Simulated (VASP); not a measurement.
# CH₄: training a force field on the fly

CH₄, molecule in box, 5 atoms in the cell. PBE, machine-learned force field trained on the fly; PAW potentials C, H (PBE set).

## Input

INCAR.step1:
```
PREC = Normal
ENCUT = 400
EDIFF = 1E-5
LREAL = F
ALGO = Fast
NELMIN = 4
NELM = 100
ISYM = 0
ISMEAR = 0
SIGMA = 0.05
LWAVE = F
LCHARG = F
IBRION = 0
ISIF = 2
TEBEG = 300
POTIM = 0.7
RANDOM_SEED = 173349 0 0
MDALGO = 1
ANDERSEN_PROB = 0.1
NSW = 160
ML_LMLFF = T
ML_MODE = train
ML_CTIFOR = 1E-6
ML_WTSIF = 1E-10
ML_NMDINT = 1
ML_ICRITERIA = 0
```

INCAR.step2:
```
PREC = Normal
ENCUT = 400
EDIFF = 1E-5
LREAL = F
ALGO = Fast
NELMIN = 4
NELM = 100
ISYM = 0
ISMEAR = 0
SIGMA = 0.05
LWAVE = F
LCHARG = F
IBRION = 0
ISIF = 2
TEBEG = 180
POTIM = 0.7
RANDOM_SEED = 519399 0 0
MDALGO = 3
LANGEVIN_GAMMA = 10 10
NSW = 2000
TEEND = 375
ML_LMLFF = T
ML_MODE = train
ML_CTIFOR = 0.02
ML_WTSIF = 1E-10
ML_NMDINT = 2
```

INCAR.step3:
```
PREC = Normal
ENCUT = 400
EDIFF = 1E-5
LREAL = F
ALGO = Fast
NELMIN = 4
NELM = 100
ISYM = 0
ISMEAR = 0
SIGMA = 0.05
LWAVE = F
LCHARG = F
ML_LMLFF = T
ML_MODE = refit
ML_WTSIF = 1E-10
```

INCAR.step4:
```
PREC = Normal
ENCUT = 400
ISYM = 0
ISMEAR = 0
SIGMA = 0.05
LWAVE = F
LCHARG = F
ML_LMLFF = T
ML_MODE = run
NWRITE = 2
IBRION = -1
NSW = 0
```

INCAR.step5:
```
PREC = Normal
ENCUT = 400
EDIFF = 1E-5
LREAL = F
ALGO = Fast
NELMIN = 4
NELM = 100
ISYM = 0
ISMEAR = 0
SIGMA = 0.05
LWAVE = F
LCHARG = F
```

INCAR.step6:
```
PREC = Normal
ENCUT = 400
ISYM = 0
ISMEAR = 0
SIGMA = 0.05
LWAVE = F
LCHARG = F
ML_LMLFF = T
ML_MODE = run
NWRITE = 0
IBRION = 2
NSW = 300
EDIFFG = -2E-4
ISIF = 2
```

KPOINTS:
```
k-points
0
Gamma
  1 1 1
```

POSCAR.step1:
```
H4C
1.0
    8.0000000000      0.0000000000      0.0000000000
    0.0000000000      8.0000000000      0.0000000000
    0.0000000000      0.0000000000      8.0000000000
C H
1 4
Direct
    0.5174125000      0.5095062600      0.4720687400
    0.5372875000      0.4791062600      0.6033437500
    0.3915750000      0.5589062500      0.4554562400
    0.5323750000      0.3970687500      0.3966562500
    0.6084250000      0.6029312500      0.4328312500
```

Commands (each step's output is kept before the next begins):
```
cat potpaw_PBE.64/C/POTCAR potpaw_PBE.64/H/POTCAR > POTCAR
cp INCAR.step1 INCAR
cp POSCAR.step1 POSCAR
mpirun -np 4 vasp_gam > vasp.out
cp ML_ABN ../ML_AB
cp CONTCAR POSCAR
cp ../ML_AB ML_AB
cp INCAR.step2 INCAR
mpirun -np 4 vasp_gam > vasp.out
cp ML_ABN ../ML_AB
cp CONTCAR POSCAR
cp ../ML_AB ML_AB
cp INCAR.step3 INCAR
mpirun -np 4 vasp_gam > vasp.out
cp ML_FFN ../ML_FF
cp ../ML_FF ML_FF
rm ML_AB
cp INCAR.step4 INCAR
mpirun -np 4 vasp_gam > vasp.out
cp INCAR.step5 INCAR
mpirun -np 4 vasp_gam > vasp.out
cp INCAR.step6 INCAR
mpirun -np 4 vasp_gam > vasp.out
cp CONTCAR ../POSCAR.min
cp CONTCAR POSCAR
cp INCAR.step5 INCAR
mpirun -np 4 vasp_gam > vasp.out
cp INCAR.step4 INCAR
mpirun -np 4 vasp_gam > vasp.out
```

## Result

- Force error of the fit (eV/Å): 0.003
- Energy error of the fit (eV/atom): 0.0000

The training runs are MD at 180 to 375 K, 1.5 ps in all.

Between the last frame of the training run and the structure relaxed on the force field, the force field gives 0.092 eV and DFT 0.092 eV.

ML_LOGFILE.step1:
```
# STATUS This line describes the overall status of each step.
# STATUS
# STATUS nstep ..... MD time step or input structure counter
# STATUS state ..... One-word description of step action
# STATUS             - "accurate"  (1) : Errors are low, force field is used
# STATUS             - "threshold" (2) : Errors exceeded threshold, structure is sampled from ab initio
# STATUS             - "learning"  (3) : Stored configurations are used for training force field
# STATUS             - "critical"  (4) : Errors are high, ab initio sampling and learning is enforced
# STATUS             - "predict"   (5) : Force field is used in prediction mode only, no error checking
# STATUS             - "predfast"  (6) : Prediction mode only, no error checking, no error estimates
# STATUS             - "interval"  (7) : Errors exceeded threshold, but too close to last sampling (ML_NMDINT)
# STATUS is ........ Integer representation of above one-word description (integer in parenthesis)
# STATUS doabin .... Perform ab initio calculation (T/F)
# STATUS iff ....... Force field available (T/F, False after startup hints to possible convergence problems)
[... 34 lines left out ...]
BEEF                  157   2.21293889E-06   1.71547360E-03   6.55020688E-04   1.00000000E-06   3.53104355E-02   2.09693330E-02
BEEF                  158   2.49714798E-06   1.91401160E-03   7.34565545E-04   1.00000000E-06   3.55483871E-02   2.12924672E-02
BEEF                  159   2.79707086E-06   2.06693219E-03   8.03861035E-04   1.00000000E-06   3.72747249E-02   2.23168841E-02
BEEF                  160   2.56213592E-06   1.91583870E-03   7.61140136E-04   1.00000000E-06   3.73383574E-02   2.22438118E-02
ERR                   157   7.33615612E-05   7.37074854E-03   5.78084499E-01
ERR                   158   7.14574003E-05   7.29775750E-03   5.67816545E-01
ERR                   159   7.13224135E-05   7.50087961E-03   5.84843453E-01
ERR                   160   7.12213519E-05   7.47473043E-03   5.76046525E-01
```

ML_LOGFILE.step2:
```
# STATUS This line describes the overall status of each step.
# STATUS
# STATUS nstep ..... MD time step or input structure counter
# STATUS state ..... One-word description of step action
# STATUS             - "accurate"  (1) : Errors are low, force field is used
# STATUS             - "threshold" (2) : Errors exceeded threshold, structure is sampled from ab initio
# STATUS             - "learning"  (3) : Stored configurations are used for training force field
# STATUS             - "critical"  (4) : Errors are high, ab initio sampling and learning is enforced
# STATUS             - "predict"   (5) : Force field is used in prediction mode only, no error checking
# STATUS             - "predfast"  (6) : Prediction mode only, no error checking, no error estimates
# STATUS             - "interval"  (7) : Errors exceeded threshold, but too close to last sampling (ML_NMDINT)
# STATUS is ........ Integer representation of above one-word description (integer in parenthesis)
# STATUS doabin .... Perform ab initio calculation (T/F)
# STATUS iff ....... Force field available (T/F, False after startup hints to possible convergence problems)
[... 28 lines left out ...]
STATUS               1999  accurate  1      F      T      1999      1999
STATUS               2000  accurate  1      F      T      2000      2000
SPRSC                   0       160       160 C         16        16 H         45        44
BEEF                 1997   2.25671662E-06   9.19003006E-04   4.97262487E-04   2.00000000E-02   3.13794932E-02   1.91302157E-02
BEEF                 1998   2.45079572E-06   1.00149279E-03   5.43905001E-04   2.00000000E-02   3.15971789E-02   1.92743999E-02
BEEF                 1999   2.54421929E-06   1.06604996E-03   5.81637402E-04   2.00000000E-02   3.21138015E-02   1.95811091E-02
BEEF                 2000   2.56946326E-06   1.12808620E-03   6.12793147E-04   2.00000000E-02   3.27273561E-02   1.98868563E-02
ERR                     0   7.08076113E-05   7.48353950E-03   5.85415864E-01
```

ML_LOGFILE.step3:
```
# STATUS This line describes the overall status of each step.
# STATUS
# STATUS nstep ..... MD time step or input structure counter
# STATUS state ..... One-word description of step action
# STATUS             - "accurate"  (1) : Errors are low, force field is used
# STATUS             - "threshold" (2) : Errors exceeded threshold, structure is sampled from ab initio
# STATUS             - "learning"  (3) : Stored configurations are used for training force field
# STATUS             - "critical"  (4) : Errors are high, ab initio sampling and learning is enforced
# STATUS             - "predict"   (5) : Force field is used in prediction mode only, no error checking
# STATUS             - "predfast"  (6) : Prediction mode only, no error checking, no error estimates
# STATUS             - "interval"  (7) : Errors exceeded threshold, but too close to last sampling (ML_NMDINT)
# STATUS is ........ Integer representation of above one-word description (integer in parenthesis)
# STATUS doabin .... Perform ab initio calculation (T/F)
# STATUS iff ....... Force field available (T/F, False after startup hints to possible convergence problems)
[... 19 lines left out ...]
# BEEF bee_max_stress ... Bayesian error estimate of stresses (max) (kB)
# BEEF bee_ave_stress ... Bayesian error estimate of stresses (average) (kB)
# BEEF              nstep       bee_energy    bee_max_force    bee_ave_force        threshold   bee_max_stress   bee_ave_stress
# BEEF                  2                3                4                5                6                7                8
# SPRSC This line shows the results of sparsification regarding the number
# SPRSC of reference structures and local reference configurations.
# SPRSC
STATUS                  0  learning  3      T      F         0         0
STATUS                  1  accurate  1      F      T         1         1
SPRSC                   0       160       160 C         16        16 H         44        44
ERR                     0   2.32744140E-05   2.63753560E-03   8.02047867E-01
```

Limits: the nuclei move classically.

VASP 6.6.1 took 132 s on 4 cores (Intel Xeon Platinum 8488C (Sapphire Rapids)), a shared host.
